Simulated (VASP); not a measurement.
SrTe (rock salt): the formation energy from VASP (plane waves, PAW) at several levels of theory. The references are the elements' solids at the same level; no temperature or zero-point terms are added. Spin-orbit coupling is left out; much of its effect cancels between the compound and the elements.

```json
[
 {"level": "PBEsol", "formation energy (eV/atom)": "-1.731"},
 {"level": "r2SCAN", "formation energy (eV/atom)": "-2.043"}
]
```

The cell of the PBEsol run:

```xyz
2
Lattice="0.0000 3.3079 3.3079 3.3079 0.0000 3.3079 3.3079 3.3079 0.0000" Properties=species:S:1:pos:R:3 pbc="T T T"
Sr     0.0000     0.0000     0.0000
Te     3.3079     3.3079     3.3079
```

Only levels that ran to the end are used. Left out are those held back, those with too coarse a band path, GW runs whose mesh misses a band edge, hybrids' fits of cells that aren't cubic and levels without matching references; a question may draw on a part of the rest.
